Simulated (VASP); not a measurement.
```xyz
5
Lattice="-1.9638 1.9638 6.3252 1.9638 -1.9638 6.3252 1.9638 1.9638 -6.3252" Properties=species:S:1:pos:R:3 pbc="T T T"
Ba     0.0000     0.0000     0.0000
Cu     0.0000     1.9638     3.1626
Cu     1.9638     0.0000     3.1626
S      0.0000     0.0000     8.0920
S      0.0000     0.0000     4.5584
```

These are PBE GGA, VASP's PBE PAW potentials (set 64) (plane waves; VASP 6.6.1) values and carry that method's errors. Numerical set-up: 400 eV cut-off, Gaussian smearing of 0.050 eV, potentials Ba_sv Cu S.

Unless said otherwise, spin-orbit coupling is left out, though it shifts the bands of the heavy elements here.

Problem. Give the energies of bands 12 to 25 at the high-symmetry points, in eV from the valence-band maximum.

Solution. 
```tsv
band	Γ	X	P	N	M	S	R
12	-3.65	-3.02	-3.03	-3.79	-3.51	-3.73	-3.12
13	-2.90	-2.54	-2.50	-2.23	-2.89	-2.34	-2.50
14	-2.12	-2.50	-2.50	-2.21	-2.08	-2.22	-2.49
15	-1.99	-2.45	-2.49	-2.15	-1.72	-2.11	-2.44
16	-1.56	-2.27	-2.29	-2.13	-1.63	-2.07	-2.29
17	-1.47	-1.86	-1.78	-2.04	-1.56	-2.05	-1.89
18	-1.47	-1.78	-1.78	-2.02	-1.35	-1.98	-1.78
19	-1.16	-1.78	-1.76	-0.76	-1.35	-0.94	-1.73
20	0.00	-1.65	-1.76	-0.74	-1.16	-0.79	-1.64
21	0.00	-1.06	-1.02	-0.73	-0.09	-0.42	-1.03
22	0.00	-1.00	-1.02	-0.36	-0.09	-0.29	-1.00
23	0.53	2.24	2.91	1.44	0.70	1.25	2.35
24	1.33	3.42	3.11	2.41	2.02	2.08	3.54
25	3.42	4.43	3.80	3.54	3.23	3.54	4.37
```

The gap is direct, 0.53 eV, from the valence maximum at Γ to the conduction minimum at Γ.

The structure comes from a computed database's BaCu2S2 entry (I4/mmm); how it stands against other phases isn't given here. It was relaxed first.
